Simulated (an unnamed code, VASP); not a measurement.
**LiBr in two plane-wave programs**

Wanted: the spread between two codes on one cell, functional and k mesh. The cell is taken from a series of runs on this material, whose earlier steps may have relaxed, scaled, displaced or heated it; both programs get it as it stands.

Main program and level: unnamed code; plane waves, with VASP 6.6.1 beside it; PBEsol.

## (1) Set-up

The cell holds 4 atoms: 2 Br and 2 Li. Its edges and angles: a = 3.713 Å, b = 3.713 Å, c = 29.300 Å, α = 90.0°, β = 90.0°, γ = 90.0°. Vacuum lies along c.

## (2) the unnamed code: zone-centre phonons, PBEsol

The unnamed code runs on its PAW soft_1 files.

Second derivatives magnify differences that forces hide, and they need a tight electronic threshold.

Contents of input.yaml:

```yaml
crystal:
  lattice:
    - [2.6254756881, 2.6254756881, 0.0]
    - [-2.6254756881, 2.6254756881, 0.0]
    - [0.0, 0.0, 29.300026]
  atoms:
    - { symbol: Br, position: [0.5, 0.5, 0.2184686586] }
    - { symbol: Br, position: [0.0, 0.0, 0.3190735265] }
    - { symbol: Li, position: [0.0, 0.0, 0.230854918] }
    - { symbol: Li, position: [0.5, 0.5, 0.3066872671] }
  periodic: [true, true, false]
kpoints:
  mp_grid: { grid: [8, 8, 1] }
hamiltonian:
  xc: pbesol
  pseudopotentials: { kind: paw, paw: { folder: soft_1 }, xc_functional: pbe }
scf:
  occupations: { method: fixed }
output:
  eigenvalues: true
phonons:
  method: dfpt
  dielectric: false
  qmesh: [4, 4, 1]
  temperatures: { t_max: 1000, t_step: 50 }
  qpath:
    path: [[0.0, 0.0, 0.0], [0.0, 0.5, 0.0], [0.5, 0.5, 0.0], [0.0, 0.0, 0.0]]
    npoints: 10
```

Launch:

```
$ dft run input.yaml --threads 4 --pin off --max-ram 16384MiB --backend cpu --events-out ev --progress --plain --runs-dir out
```

Numbers of over 12 decimals in the logs are rounded to 6 here.

What it wrote:

```text
Warning: crystal.symmetry: narrowed to the stabiliser of the run's FFT grids — unitary ops 16 → 8. A phonons.method: dfpt run fills in the rows of the dynamical matrix that it does not solve by its symmetry operations, which is exact only for operations that map its FFT grids onto themselves: filled in by any other, the frequencies could depend on the order in which like atoms are typed, or, by more than the grids' own error, on where the crystal sits among the grids' points. Excluded: 8 operations. The run can therefore solve more perturbations, solve them on more k-points, or both, and cost more. [rest of the remark cut]
Engine: dft, aarch64-unknown-linux-gnu
Pseudopotentials: kind: paw
Pseudopotential: Br, paw, valence charge 7, recommended cutoff 420 eV (normal), soft_1/Br.paw
Pseudopotential: Li, paw, valence charge 3, recommended cutoff 420 eV (normal), soft_1/Li.paw
Functional definition: PBEsol
  exchange = pbesol_x
  correlation = pbesol_c
Crystal: 4 atoms, lattice volume = 403.937 Å³
Basis set: ecut = 420 eV, 7865 PW (Γ), exchange–correlation on 50×50×400 points (8 copies of the dense FFT grid, shifted against one another)
Bands: 14, of which v1, the nominal top of the filled ones, is band 10 counted from 1 (9 counted from 0)
Symmetry: 16 space group operations
k-points: 15 of 64 (irreducible under 8 space group operations)
Non-local potential: Br, projectors of the file, l = 0: 2, l = 1: 2, l = 2: 2
Non-local potential: Li, projectors of the file, l = 0: 3, l = 1: 2, l = 2: 1
PAW form: soft (Blöchl's): semilocal exchange-correlation on the pseudo side does not see the compensation charge
PAW frozen core: Br, regenerated for the run's functional, and the local potential with it (the file was generated under x = pbe(κ = 0.804, μ = 0.219515), c = pbe(β = 0.066725))
PAW one-centre angular grid: Br, 110 points (default); XC on 64 Gauss nodes
PAW one-centre angular grid: Li, 110 points (default); XC on 64 Gauss nodes
Initial density: superposition of atomic densities (neutral atoms: chi_scale 0, normalization atom)
Initial wavefunctions: pseudopotential atomic-orbital guess
Functional: x = pbesol(κ = 0.804, μ = 0.123457), c = pbesol(β = 0.046)
SCF iter   1: F=—  HF=-5885.282626 eV  |F-HF|=—  |Δ(HF+E_count)|=         —  Δρ=8.16e-3  dr2=9.46e-1  ethr=3.10e-3  ⟨swp⟩=7.3  Hψ=1359  notcnv=0  defer=29
preconditioner: auto → none  [insulator: Δε(μ)=5.554 eV  Ē_g=11.783 eV  n_scr=14 (ndim 8)  ℏωp=7.4 eV  f_vac=0.728  ε∞_Penn≈1.4]
SCF iter   2: F=—  HF=-5885.008193 eV  |F-HF|=—  |Δ(HF+E_count)|=   2.74e-1  Δρ=3.74e-3  dr2=1.13e-1  ethr=3.10e-3  ⟨swp⟩=3.3  Hψ=507  notcnv=0  defer=30
SCF iter   3: F=—  HF=-5884.993880 eV  |F-HF|=—  |Δ(HF+E_count)|=   1.43e-2  Δρ=1.71e-3  dr2=1.79e-2  ethr=5.65e-4  ⟨swp⟩=3.3  Hψ=426  notcnv=0  defer=30
SCF iter   4: F=—  HF=-5884.997952 eV  |F-HF|=—  |Δ(HF+E_count)|=   4.07e-3  Δρ=6.93e-4  dr2=3.37e-3  ethr=8.95e-5  ⟨swp⟩=2.8  Hψ=349  notcnv=0  defer=30
SCF iter   5: F=—  HF=-5884.999392 eV  |F-HF|=—  |Δ(HF+E_count)|=   1.44e-3  Δρ=1.51e-4  dr2=1.45e-4  ethr=1.68e-5  ⟨swp⟩=3.8  Hψ=421  notcnv=0  defer=30
SCF iter   6: F=—  HF=-5884.999550 eV  |F-HF|=—  |Δ(HF+E_count)|=   1.58e-4  Δρ=2.10e-5  dr2=2.15e-6  ethr=7.27e-7  ⟨swp⟩=2.9  Hψ=468  notcnv=0  defer=30
SCF iter   7: F=—  HF=-5884.999427 eV  |F-HF|=—  |Δ(HF+E_count)|=   1.23e-4  Δρ=1.61e-6  dr2=1.57e-8  ethr=1.08e-8  ⟨swp⟩=3.0  Hψ=450  notcnv=0  defer=30
SCF iter   8: F=—  HF=-5884.999427 eV  |F-HF|=—  |Δ(HF+E_count)|=   2.59e-8  Δρ=2.12e-7  dr2=1.72e-10  ethr=7.86e-11  ⟨swp⟩=3.1  Hψ=399  notcnv=0  defer=30
SCF iter   9: F=-5884.999427 eV  HF=-5884.999427 eV  |F-HF|=1.18e-11  |Δ(HF+E_count)|=  7.84e-10  Δρ=3.55e-8  dr2=5.26e-12  ethr=1.00e-12  ⟨swp⟩=21.2  Hψ=2333  notcnv=0
SCF 1 converged in 9 iterations: F = -5884.999427 eV  dr2 = 5.26e-12
  greatest PAW one-centre occupation: 1.000 electrons in one spin orbital (limit 2), on the Li atom at site 3 (counted from 0), in its partial waves of l = 0
NSCF: frozen V_eff on 15 k-points
NSCF: frozen V_eff on 21 k-points
DFPT response loops at q = (0, 0, 0) (fractional): preconditioner auto → none (the input reference at scf.mixing.eps_inf says where Resta's filter doesn't serve); β = 0.50; Broyden in place of MSR1
NSCF: frozen V_eff on 128 k-points
DFPT response loops at q = (0, 0.25, 0) (fractional): mixed as the last ones told, above
NSCF: frozen V_eff on 68 k-points
DFPT response loops at q = (0, -0.5, 0) (fractional): mixed as the last ones told, above
NSCF: frozen V_eff on 72 k-points
DFPT response loops at q = (0.25, 0.25, 0) (fractional): mixed as the last ones told, above
NSCF: frozen V_eff on 128 k-points
DFPT response loops at q = (0.25, -0.5, 0) (fractional): mixed as the last ones told, above
NSCF: frozen V_eff on 42 k-points
DFPT response loops at q = (-0.5, -0.5, 0) (fractional): mixed as the last ones told, above
SCF converged after 9 iterations
Free energy (F): -5884.999427 eV
Harris-Foulkes:  -5884.999427 eV  (|F-HF|=1.18e-11)
Internal energy: -5884.999427 eV  (E = F + TS)
E sigma→0 (E₀):  -5884.999427 eV
Fermi energy:    -6.661728 eV
--- Per-component energies (eV) ---
  E_band       = -375.768831
  E_kinetic    = 297.469767
  E_local      = -15402.079847  (includes V_loc(G=0)·N_el)
  E_nonlocal   = 64.648523
  E_hartree    = 7475.355806
  E_xc         = -408.900184
  E_vxc        = -242.805930  (∫ρ·V_xc dr)
  E_paw        = -4583.103774  (= ΣΔE_a)
  E_vpaw       = -43.713443  (= ΣTr[D̂ρ^β])
  E_aug_tail   = 0.000511  (compensation charges beyond the density's cutoff)
  E_ewald      = 6671.425228
  E_core_change = 0.184542  (= ΣΔE_core)
  E_smearing   = -0.000000  (= −TS)
  E_closure    = 0.000000  (closes the sum)
  Σ components = -5884.999427   (vs F -5884.999427, Δ=0.00e0)
--- Band table (eV; the first three rows and the last of 15) ---
  k-point 0: bands = [... 6 lower, -7.4048, -7.3526, -6.8646, -6.8646, -1.6336 (-1.6336°), -0.7764 (-0.7769°), 0.1298, 0.1946]
  k-point 1: bands = [... 6 lower, -7.3326, -7.2590, -7.1976, -6.8234, -1.3108 (-1.3109°), -0.7131 (-0.7133°), 0.3116, 0.3340]
  k-point 2: bands = [... 6 lower, -7.9415, -7.1835, -7.1396, -6.7289, -0.7408 (-0.7409°), -0.6673 (-0.6673°), 0.6176, 0.6818]
  k-point 14: bands = [... 6 lower, -8.5970, -8.5970, -7.4716, -7.4716, -0.1393, -0.1393, 0.7498, 0.7498]
  ° read free of the cell's end (the report's vacuum.weakly_bound_levels)
--- Phonons (Γ-DFPT): 8 representative perturbations + reference (Σ response iterations 34) ---
  ASR residual: 1.492e-4 → 0.000e0 eV/Å²; symmetrization residual: 3.837e-6 eV/Å²
  The last average, over the group as it would stand without the narrowing to the FFT grids, took up to 9.276e-7 eV/Å² of the zone centre's force constants
  ASR residual per site (eV/Å²): 1.48e-4 1.49e-4 4.34e-5 4.62e-5
  Γ frequencies (cm⁻¹): 0.00 0.00 0.00 63.98 63.98 98.75 212.40 212.40 224.39 224.39 248.23 325.99
--- Phonons (arbitrary-q DFPT): 6 irreducible q on the 4×4×1 mesh ---
  q = [0.0000, 0.0000, 0.0000] (star 1, of the zone-centre solve; hermiticity 2.81e-6, symmetrization 2.44e-13, taken by the last average 3.39e-7): 0.00 0.00 0.00 63.98 63.98 98.75 212.40 212.40 224.39 224.39 248.23 325.99
  q = [0.0000, 0.2500, 0.0000] (star 4, 8 solved perturbations in 416 linear systems a pass and spin channel, the states on 64 of 64 k-point pairs; hermiticity 1.57e-6, symmetrization 4.34e-10, taken by the last average 1.39e-6): 31.21 41.75 68.25 77.98 98.47 104.29 216.98 220.12 225.41 241.11 342.98 351.77
  q = [0.0000, -0.5000, 0.0000] (star 2, 8 solved perturbations in 236 linear systems a pass and spin channel, the states on 34 of 64 k-point pairs; hermiticity 1.42e-6, symmetrization 3.63e-10, taken by the last average 1.17e-6): 63.77 63.77 65.47 65.47 125.01 125.01 225.10 225.10 229.52 229.52 365.26 365.26
  q = [0.2500, 0.2500, 0.0000] (star 4, 12 solved perturbations on 36 of 64 k-point pairs; hermiticity 1.23e-6, symmetrization 2.89e-10, taken by the last average 1.00e-6): 39.61 69.98 80.11 96.83 103.90 106.90 219.25 220.09 232.62 236.40 308.82 312.12
  q = [0.2500, -0.5000, 0.0000] (star 4, 8 solved perturbations in 416 linear systems a pass and spin channel, the states on 64 of 64 k-point pairs; hermiticity 1.10e-6, symmetrization 3.95e-10, taken by the last average 9.62e-7): 62.17 62.17 91.87 91.87 116.05 116.05 225.41 225.41 229.15 229.15 298.59 298.59
  q = [-0.5000, -0.5000, 0.0000] (star 1, 8 solved perturbations in 144 linear systems a pass and spin channel, the states on 21 of 64 k-point pairs; hermiticity 8.50e-7, symmetrization 2.77e-10, taken by the last average 8.66e-7): 61.25 61.25 88.99 88.99 113.33 113.33 221.94 221.94 240.14 240.14 243.55 243.55
  sum rule: each row above includes the acoustic sum rule's correction from the zone centre's row sums; it moved no ω² by more than (1.35 cm⁻¹)²
  mesh force constants: q→R imaginary residual 1.43e-18; ASR residual 1.492e-4 → 0.000e0 eV/Å²; symmetrization residual 4.441e-16 eV/Å²
  interpolated dispersion: 31 rows × 12 modes
  density of states and harmonic sums: on the 20×20×1 q-mesh, interpolated from the force constants of a 4×4×1 supercell (no non-analytic term)
  largest difference from the sums on the solved wave vectors: F 6.17e-2 eV, S 7.72e-5 and C_V 1.55e-5 eV/K
  zero-point energy: 0.125282 eV/cell   skipped modes (ω ≤ 0): 3   left out of the sums: 6.25e-4 of the cell's modes: C_V's classical limit lies that fraction below 3 k_B per atom; for a crystal, a wire or a layer, F and S can be off by more, and a phonons.interpolated_qmesh denser along its periods is the remedy for the sampling
```

Run time: 5.6 min. Hardware: 4 threads of Arm Neoverse V1, shared host; peak memory 1.3 GiB.

(Part 1 of 3 ends here.)

[Lines on the potential files, build, host, timing and source positions are cut from VASP's logs without a mark.]

[Logs are printed without paths, hosts, clocks, repeated set-up lines and the standing remarks that a program may print on its own settings, such as how far it seeks lower states.]

[Hosts, paths, dates, database ids (printed as entryN), source tags and the programs' standing remarks are cut or masked in the printed files.]

[VASP runs that did not converge can be left out without a line of their own.]
